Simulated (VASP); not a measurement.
# MgB2: accuracy against cost in the precision settings and k-mesh, part 2 of 3

How sensitive are energy and pressure of MgB2 to the precision settings and k-mesh? The series runs use LDA. The start is a cell from a database of measured crystal structures.

VASP 6.6.1; LDA; plane waves and PAW (Mg, B).

So far. Step 5 (Precision settings: PREC = Single): Against the first of the series the energy moves by -0.02 meV an atom while the pressure stays within 0.01 GPa, after 13 cycles in 1.6 s. Step 6 (Precision settings: PREC = Accurate): Against the first of the series the energy moves by -0.03 meV an atom while the pressure stays within 0.01 GPa, after 13 cycles in 1.8 s.

**7. Precision settings: LREAL = Auto**

Input file INCAR:

```
SYSTEM = MgB2
PREC = Accurate
ENCUT = 420
EDIFF = 1E-06
NELM = 100
ISMEAR = -1
SIGMA = 0.05
LREAL = Auto
ALGO = Normal
GGA = CA
NBANDS = 10
LORBIT = 11
LWAVE = .FALSE.
LCHARG = .FALSE.
KPAR = 4
ISIF = 2
```

Input file POSCAR:

```
MgB2
1.0
    3.0850000000      0.0000000000      0.0000000000
   -1.5425000000      2.6716883707      0.0000000000
    0.0000000000      0.0000000000      3.5230000000
Mg B
1 2
Direct
    0.0000000000      0.0000000000      0.0000000000
    0.3333333333      0.6666666667      0.5000000000
    0.6666666667      0.3333333333      0.5000000000
```

Input file KPOINTS:

```
Automatic mesh
0
Gamma
8 8 6
0 0 0
```

PAW data sets: Mg and B (PBE family, release 64).

Command:

```bash
$ mpirun -np 4 vasp_std
```

The log of the run:

```text
[banner, memory and clock lines left out]
running    4 mpi-ranks, on    1 nodes
[...]
|                                                                             |
|               ----> ADVICE to this user running VASP <----                  |
|                                                                             |
|     You have a (more or less) 'small supercell' and for smaller cells       |
|     it is recommended to use the reciprocal-space projection scheme!        |
|     The real-space optimization is not efficient for small cells and it     |
|     is also less accurate ...                                               |
|     Therefore, set LREAL=.FALSE. in the INCAR file.                         |
|                                                                             |

 [... a notice as in an earlier step ...]

 LDA part: xc-table for (Slater(with rela. corr.)+CA(PZ))
 , standard interpolation
 POSCAR, INCAR and KPOINTS ok, starting setup
[...]
entering main loop
       N       E                     dE             d eps       ncg     rms          rms(c)
DAV:   1    -0.231274816491E+01   -0.23127E+01   -0.34564E+03   880   0.561E+02
DAV:   2    -0.182687020922E+02   -0.15956E+02   -0.15287E+02  1032   0.948E+01
DAV:   3    -0.186261189483E+02   -0.35742E+00   -0.35557E+00  1062   0.121E+01
DAV:   4    -0.186268962988E+02   -0.77735E-03   -0.77727E-03  1002   0.594E-01
[...]
DAV:  11    -0.169173869460E+02    0.19555E-05   -0.44493E-05   906   0.380E-02    0.814E-03
DAV:  12    -0.169173830200E+02    0.39261E-05   -0.15818E-05   906   0.189E-02    0.134E-03
DAV:  13    -0.169173829582E+02    0.61753E-07   -0.23521E-07   526   0.350E-03
   1 F= -.16917383E+02 E0= -.16912238E+02  d E =-.102903E-01
```

Run time: 2.8 s. Hardware: 4 MPI ranks of Intel Xeon Platinum 8488C (Sapphire Rapids), shared host; peak memory 0.47 GiB; 8.8 s of CPU time.

From OUTCAR (step 7):

```text
  Total       -1.2295531     -1.2295531     -1.2880047      0.0000000      0.0000000      0.0000000
  in kB      -67.8428748    -67.8428748    -71.0680548      0.0000000      0.0000000      0.0000000
  external PRESSURE =     -68.9179348 kB  Pullay stress =       0.0000000 kB

 POSITION                                       TOTAL-FORCE (eV/Angst)
 -----------------------------------------------------------------------------------
      0.00000      0.00000      0.00000        -0.000000      0.000000      0.000000
     -0.00000      1.78113      1.76150        -0.000000      0.000000      0.000000
      1.54250      0.89056      1.76150         0.000000     -0.000000      0.000000
 -----------------------------------------------------------------------------------
    total drift:                                0.000000     -0.000000      0.000000

  FREE ENERGIE OF THE ION-ELECTRON SYSTEM (eV)
  ---------------------------------------------------
  free  energy   TOTEN  =       -16.9173829582 eV

  energy  without entropy=      -16.9070926839  energy(sigma->0) =      -16.91223782

[... 2 parts as in an earlier step ...]

[... 1 further part left out ...]
[key lines of the parts left out:]
E-fermi :   5.0370
```

Against PREC = Accurate, on which this run builds, the energy moves by -0.21 meV an atom and the pressure by -0.01 GPa, after 13 cycles in 2.8 s.

**8. Precision settings: ADDGRID on**

INCAR: that of step 7 with these lines changed.

```diff
@@ -7,3 +7,3 @@
 SIGMA = 0.05
-LREAL = Auto
+LREAL = .FALSE.
 ALGO = Normal
@@ -16 +16,2 @@
 ISIF = 2
+ADDGRID = .TRUE.
```

POSCAR is that of step 7.

KPOINTS is that of step 7.

Command:

```bash
$ mpirun -np 4 vasp_std
```

The log of the run:

```text
[... set-up lines as in an earlier step ...]
 entering main loop
       N       E                     dE             d eps       ncg     rms          rms(c)
DAV:   1    -0.231210508248E+01   -0.23121E+01   -0.34564E+03   880   0.561E+02
DAV:   2    -0.182680810518E+02   -0.15956E+02   -0.15287E+02  1032   0.948E+01
DAV:   3    -0.186254990997E+02   -0.35742E+00   -0.35557E+00  1062   0.121E+01
DAV:   4    -0.186262764517E+02   -0.77735E-03   -0.77727E-03  1002   0.594E-01
[...]
DAV:  11    -0.169167499534E+02    0.19569E-05   -0.44485E-05   906   0.380E-02    0.814E-03
DAV:  12    -0.169167460286E+02    0.39248E-05   -0.15817E-05   906   0.189E-02    0.134E-03
DAV:  13    -0.169167459669E+02    0.61665E-07   -0.23526E-07   526   0.350E-03
   1 F= -.16916746E+02 E0= -.16911601E+02  d E =-.102902E-01
```

Wall time 4 s (4 MPI ranks); peak memory 0.69 GiB; 14 s of CPU time.

From OUTCAR (step 8):

```text
  Total       -1.2278815     -1.2278815     -1.2879634      0.0000000     -0.0000000      0.0000000
  in kB      -67.7506422    -67.7506422    -71.0657755      0.0000000     -0.0000000      0.0000000
  external PRESSURE =     -68.8556867 kB  Pullay stress =       0.0000000 kB

 POSITION                                       TOTAL-FORCE (eV/Angst)
 -----------------------------------------------------------------------------------
      0.00000      0.00000      0.00000        -0.000000      0.000000      0.000000
     -0.00000      1.78113      1.76150         0.000000      0.000000     -0.000000
      1.54250      0.89056      1.76150        -0.000000      0.000000      0.000000
 -----------------------------------------------------------------------------------
    total drift:                                0.000000     -0.000000      0.000000

  FREE ENERGIE OF THE ION-ELECTRON SYSTEM (eV)
  ---------------------------------------------------
  free  energy   TOTEN  =       -16.9167459669 eV

  energy  without entropy=      -16.9064557338  energy(sigma->0) =      -16.91160085

[... 2 parts as in an earlier step ...]

[... 1 further part left out ...]
[key lines of the parts left out:]
E-fermi :   5.0370
```

Against PREC = Accurate, on which this run builds, the energy stays within 0.01 meV an atom and the pressure within 0.01 GPa, after 13 cycles in 4 s.

**9. Precision settings: LASPH on**

INCAR: that of step 8 with these lines changed.

```diff
@@ -16,2 +16,2 @@
 ISIF = 2
-ADDGRID = .TRUE.
+LASPH = .TRUE.
```

POSCAR is that of step 8.

KPOINTS is that of step 8.

Command:

```bash
$ mpirun -np 4 vasp_std
```

The log of the run:

```text
[... set-up lines as in an earlier step ...]
 entering main loop
       N       E                     dE             d eps       ncg     rms          rms(c)
[... 1 cycle as in an earlier step ...]
DAV:   2    -0.182680805104E+02   -0.15956E+02   -0.15287E+02  1032   0.948E+01
DAV:   3    -0.186254985634E+02   -0.35742E+00   -0.35557E+00  1062   0.121E+01
DAV:   4    -0.186262759162E+02   -0.77735E-03   -0.77727E-03  1002   0.594E-01
DAV:   5    -0.186262786168E+02   -0.27006E-05   -0.27007E-05  1016   0.333E-02    0.515E+00
[...]
DAV:  11    -0.169167339274E+02    0.19657E-05   -0.44554E-05   902   0.380E-02    0.814E-03
DAV:  12    -0.169167300005E+02    0.39269E-05   -0.15815E-05   906   0.189E-02    0.133E-03
DAV:  13    -0.169167299390E+02    0.61541E-07   -0.23501E-07   524   0.350E-03
   1 F= -.16916730E+02 E0= -.16911585E+02  d E =-.102908E-01
```

Wall time 2 s (4 MPI ranks); peak memory 0.47 GiB.

Parts of OUTCAR (step 9):

```text
  Total       -1.2278690     -1.2278690     -1.2880021     -0.0000000     -0.0000000      0.0000000
  in kB      -67.7499548    -67.7499548    -71.0679125     -0.0000000     -0.0000000      0.0000000
  external PRESSURE =     -68.8559407 kB  Pullay stress =       0.0000000 kB

 POSITION                                       TOTAL-FORCE (eV/Angst)
 -----------------------------------------------------------------------------------
      0.00000      0.00000      0.00000        -0.000000      0.000000      0.000000
     -0.00000      1.78113      1.76150        -0.000000      0.000000     -0.000000
      1.54250      0.89056      1.76150         0.000000     -0.000000      0.000000
 -----------------------------------------------------------------------------------
    total drift:                                0.000000     -0.000000      0.000000

  FREE ENERGIE OF THE ION-ELECTRON SYSTEM (eV)
  ---------------------------------------------------
  free  energy   TOTEN  =       -16.9167299390 eV

  energy  without entropy=      -16.9064391576  energy(sigma->0) =      -16.91158455

[... 2 parts as in an earlier step ...]

[... 1 further part left out ...]
[key lines of the parts left out:]
E-fermi :   5.0369
```

Against PREC = Accurate, on which this run builds, the energy moves by +0.01 meV an atom while the pressure stays within 0.01 GPa, after 13 cycles in 2 s.

**10. The precision settings series as a table**

This step: convergence of LDA results with the precision; plane waves and PAW (VASP 6.6.1).

This step runs nothing: it gathers the runs above.

Differences are taken from the run with PREC = Normal. Results of the series, by row:

```csv
setting,status,energy less the reference (meV/atom),pressure (GPa),SCF cycles,wall time (s)
PREC = Low,converged,0.01545,-6.887,13,1.4
PREC = Medium,converged,0.00168,-6.885,13,1.4
PREC = Normal,converged,0,-6.886,13,1.4
PREC = Single,converged,-0.005313,-6.886,13,1.6
PREC = Accurate,converged,-0.009583,-6.886,13,1.8
LREAL = Auto,converged,-0.2221,-6.892,13,2.8
ADDGRID = .TRUE.,converged,-0.009737,-6.886,13,4
LASPH = .TRUE.,converged,-0.004303,-6.886,13,2
```

**11. K-mesh: 2 2 2**

This step: LDA; plane waves and PAW (Mg, B) (VASP 6.6.1).

The sum over the zone converges with the mesh, fast for insulators and slowly for metals.

INCAR: that of step 9 with these lines changed.

```diff
@@ -14,4 +14,3 @@
 LCHARG = .FALSE.
-KPAR = 4
+NCORE = 4
 ISIF = 2
-LASPH = .TRUE.
```

POSCAR is that of step 9.

Input file KPOINTS:

```
Automatic mesh
0
Gamma
2 2 2
0 0 0
```

Command:

```bash
$ mpirun -np 4 vasp_std
```

The log of the run:

```text
[banner, memory and clock lines left out]
running    4 mpi-ranks, on    1 nodes
 distrk:  each k-point on    4 cores,    1 groups
 distr:  one band on    4 cores,    1 groups

 POSCAR found type information on POSCAR MgB
 POSCAR found :  2 types and       3 ions
 [... a notice as in an earlier step ...]

 LDA part: xc-table for (Slater(with rela. corr.)+CA(PZ))
 , standard interpolation
 POSCAR, INCAR and KPOINTS ok, starting setup
 FFT: planning ... GRIDC
 FFT: planning ... GRID_SOFT
 FFT: planning ... GRID
 WAVECAR not read
 entering main loop
       N       E                     dE             d eps       ncg     rms          rms(c)
DAV:   1     0.310848010466E+01    0.31085E+01   -0.38986E+03    88   0.573E+02
DAV:   2    -0.164748857376E+02   -0.19583E+02   -0.18372E+02   108   0.970E+01
DAV:   3    -0.170613438411E+02   -0.58646E+00   -0.58523E+00    94   0.151E+01
DAV:   4    -0.170636743382E+02   -0.23305E-02   -0.23302E-02   106   0.101E+00
DAV:   5    -0.170636788493E+02   -0.45111E-05   -0.45109E-05    90   0.384E-02    0.536E+00
DAV:   6    -0.157417740333E+02    0.13219E+01   -0.18696E+00    82   0.656E+00    0.199E+00
DAV:   7    -0.156213536846E+02    0.12042E+00   -0.36424E-01    92   0.298E+00    0.948E-01
DAV:   8    -0.156150895970E+02    0.62641E-02   -0.48341E-02    80   0.123E+00    0.439E-01
DAV:   9    -0.156090435919E+02    0.60460E-02   -0.84714E-03    84   0.455E-01    0.148E-01
DAV:  10    -0.156084415582E+02    0.60203E-03   -0.13055E-03    84   0.178E-01    0.184E-02
DAV:  11    -0.156084366366E+02    0.49216E-05   -0.63882E-05   102   0.472E-02    0.696E-03
DAV:  12    -0.156084356303E+02    0.10063E-05   -0.18670E-06    78   0.798E-03    0.154E-03
DAV:  13    -0.156084355890E+02    0.41326E-07   -0.13721E-07    52   0.231E-03
   1 F= -.15608436E+02 E0= -.15593052E+02  d E =-.307677E-01
```

Wall time 1 s (4 MPI ranks); peak memory 0.38 GiB.

From OUTCAR (step 11):

```text
   k-points           NKPTS =      4   k-points in BZ     NKDIM =      4   number of bands    NBANDS=     10

   NELECT =       8.0000    total number of electrons

 E-fermi :   5.2483

 k-point     1 :       0.0000    0.0000    0.0000
  band No.  band energies     occupation
      1      -7.4038      2.00000
      2       2.0624      2.00000
      3       5.1151      1.86955
      4       5.1151      1.86955
      5       6.8068      0.00000
      6      11.0670      0.00000
      7      11.0670      0.00000
      8      13.2288      0.00000
      9      14.7772      0.00000
    ...

  Total       -1.2876288     -1.2876288     -1.0603415      0.0000000      0.0000000      0.0000000
  in kB      -71.0473114    -71.0473114    -58.5063129      0.0000000      0.0000000      0.0000000
  external PRESSURE =     -66.8669786 kB  Pullay stress =       0.0000000 kB

 POSITION                                       TOTAL-FORCE (eV/Angst)
 -----------------------------------------------------------------------------------
      0.00000      0.00000      0.00000         0.000000      0.000000      0.000000
     -0.00000      1.78113      1.76150        -0.000000      0.000000      0.000000
      1.54250      0.89056      1.76150         0.000000      0.000000     -0.000000
 -----------------------------------------------------------------------------------
    total drift:                                0.000000     -0.000000      0.000000

  FREE ENERGIE OF THE ION-ELECTRON SYSTEM (eV)
  ---------------------------------------------------
  free  energy   TOTEN  =       -15.6084355890 eV

  energy  without entropy=      -15.5776678945  energy(sigma->0) =      -15.59305174

[... 5 parts as in an earlier step ...]

[... 9 further parts left out ...]
```

This step gave:

```
irreducible k-points    : 4
free energy (TOTEN)     : -15.61 eV
energy at zero smearing : -15.59 eV
Fermi energy            : 5.248 eV
pressure                : -6.687 GPa
```

The series starts at -5.1977 eV an atom and -6.69 GPa, after 13 cycles in 1 s.

**12. K-mesh: 3 3 3**

INCAR: that of step 11 with these lines changed.

```diff
@@ -14,3 +14,4 @@
 LCHARG = .FALSE.
-NCORE = 4
+KPAR = 2
+NCORE = 2
 ISIF = 2
```

POSCAR is that of step 11.

Input file KPOINTS:

```
Automatic mesh
0
Gamma
3 3 3
0 0 0
```

Command:

```bash
$ mpirun -np 4 vasp_std
```

The log of the run:

```text
[banner, memory and clock lines left out]
running    4 mpi-ranks, on    1 nodes
[...]
[... a notice as in an earlier step ...]

 LDA part: xc-table for (Slater(with rela. corr.)+CA(PZ))
 , standard interpolation
 POSCAR, INCAR and KPOINTS ok, starting setup
[...]
entering main loop
       N       E                     dE             d eps       ncg     rms          rms(c)
DAV:   1     0.312300622242E+01    0.31230E+01   -0.36950E+03   128   0.582E+02
DAV:   2    -0.179282840768E+02   -0.21051E+02   -0.20444E+02   156   0.102E+02
DAV:   3    -0.184353110549E+02   -0.50703E+00   -0.50398E+00   164   0.150E+01
DAV:   4    -0.184367893556E+02   -0.14783E-02   -0.14773E-02   146   0.807E-01
[...]
DAV:   9    -0.167782790009E+02    0.59223E-04   -0.18531E-04   140   0.834E-02    0.334E-02
DAV:  10    -0.167782719927E+02    0.70082E-05   -0.10914E-05   156   0.221E-02    0.241E-03
DAV:  11    -0.167782719828E+02    0.99012E-08   -0.71919E-08    88   0.210E-03
   1 F= -.16778272E+02 E0= -.16773049E+02  d E =-.104459E-01
```

The job ended after 1 s (4 MPI ranks; peak memory 0.43 GiB).

From OUTCAR (step 12):

```text
  Total       -1.5936565     -1.5936565     -1.0955003      0.0000000      0.0000000      0.0000000
  in kB      -87.9329618    -87.9329618    -60.4462649      0.0000000      0.0000000      0.0000000
  external PRESSURE =     -78.7707295 kB  Pullay stress =       0.0000000 kB

 POSITION                                       TOTAL-FORCE (eV/Angst)
 -----------------------------------------------------------------------------------
      0.00000      0.00000      0.00000         0.000000      0.000000      0.000000
     -0.00000      1.78113      1.76150         0.000000      0.000000      0.000000
      1.54250      0.89056      1.76150        -0.000000     -0.000000      0.000000
 -----------------------------------------------------------------------------------
    total drift:                                0.000000     -0.000000      0.000000

  FREE ENERGIE OF THE ION-ELECTRON SYSTEM (eV)
  ---------------------------------------------------
  free  energy   TOTEN  =       -16.7782719828 eV

  energy  without entropy=      -16.7678260480  energy(sigma->0) =      -16.77304902

[... 1 part as in an earlier step ...]

[... 2 further parts left out ...]
[key lines of the parts left out:]
E-fermi :   5.7768
```

Against the run before the energy moves by -393.33 meV an atom and the pressure by -1.19 GPa, after 11 cycles in 1 s.

**13. K-mesh: 4 4 3**

INCAR: that of step 12 with these lines changed.

```diff
@@ -14,4 +14,3 @@
 LCHARG = .FALSE.
-KPAR = 2
-NCORE = 2
+KPAR = 4
 ISIF = 2
```

POSCAR is that of step 12.

Input file KPOINTS:

```
Automatic mesh
0
Gamma
4 4 3
0 0 0
```

Command:

```bash
$ mpirun -np 4 vasp_std
```

The log of the run:

```text
[... set-up lines as in an earlier step ...]
 entering main loop
       N       E                     dE             d eps       ncg     rms          rms(c)
DAV:   1    -0.267530294582E+01   -0.26753E+01   -0.35479E+03   176   0.564E+02
DAV:   2    -0.181841102862E+02   -0.15509E+02   -0.14471E+02   218   0.940E+01
DAV:   3    -0.184999005896E+02   -0.31579E+00   -0.26039E+00   204   0.107E+01
DAV:   4    -0.185004987265E+02   -0.59814E-03   -0.59803E-03   216   0.529E-01
[...]
DAV:   9    -0.168015011742E+02    0.24585E-03   -0.30922E-04   208   0.112E-01    0.353E-02
DAV:  10    -0.168014946198E+02    0.65544E-05   -0.22576E-05   186   0.265E-02    0.765E-03
DAV:  11    -0.168014936838E+02    0.93593E-06   -0.25452E-06   182   0.967E-03
   1 F= -.16801494E+02 E0= -.16798399E+02  d E =-.619009E-02
```

It took 1.2 s on 4 MPI ranks; peak memory 0.45 GiB; 2.6 s of CPU time.

From OUTCAR (step 13):

```text
  Total       -2.1105457     -2.1105457      0.3093585     -0.0000000     -0.0000000      0.0000000
  in kB     -116.4532789   -116.4532789     17.0694303     -0.0000000     -0.0000000      0.0000000
  external PRESSURE =     -71.9457091 kB  Pullay stress =       0.0000000 kB

 POSITION                                       TOTAL-FORCE (eV/Angst)
 -----------------------------------------------------------------------------------
      0.00000      0.00000      0.00000        -0.000000      0.000000      0.000000
     -0.00000      1.78113      1.76150        -0.000000      0.000000      0.000000
      1.54250      0.89056      1.76150         0.000000      0.000000     -0.000000
 -----------------------------------------------------------------------------------
    total drift:                                0.000000     -0.000000      0.000000

  FREE ENERGIE OF THE ION-ELECTRON SYSTEM (eV)
  ---------------------------------------------------
  free  energy   TOTEN  =       -16.8014936838 eV

  energy  without entropy=      -16.7953035889  energy(sigma->0) =      -16.79839864

[... 1 part as in an earlier step ...]

[... 2 further parts left out ...]
[key lines of the parts left out:]
E-fermi :   5.3426
```

Against the run before the energy moves by -8.45 meV an atom and the pressure by +0.68 GPa, after 11 cycles in 1.2 s.

(Continued in part 3 of 3.)

[Lines on the potential files, build, host, timing and source positions are cut from VASP's logs without a mark.]

[Logs are printed without paths, hosts, clocks, repeated set-up lines and the standing remarks that a program may print on its own settings, such as how far it seeks lower states.]

[Hosts, paths, dates, database ids (printed as entryN), source tags and the programs' standing remarks are cut or masked in the printed files.]

[A measured line is paired with the nearest computed mode of its activity, which favours agreement.]

[In band tables of VASP the shares of atoms and orbitals are scaled to a sum of 1 inside the atoms' spheres.]
